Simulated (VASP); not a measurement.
**SnSe (relaxed from the rock salt structure, space group Fm-3m): computed properties**

The numbers are results of PBE GGA, VASP's PBE PAW potentials (set 64) (plane waves; VASP), not measurements.

```
Property                                          Result
---------------  ---------------------------------------
space group                                  Fm-3m (225)
cell             a = b = c = 6.059 Å, α = β = γ = 90.00°
volume per atom                           27.80 Å^3/atom
density                                       5.90 g/cm³
```

```xyz
2
Lattice="0.0000 3.0295 3.0295 3.0295 0.0000 3.0295 3.0295 3.0295 0.0000" Properties=species:S:1:pos:R:3 pbc="T T T"
Sn     3.0295     3.0295     0.0000
Se     3.0295     3.0295     3.0295
```

The structure was generated: SnSe was put into the rock salt type (Fm-3m), which need not be its known phase. It was relaxed first, which changed the volume by +27 %. Symmetry was kept, so distortions that lower it aren't found.
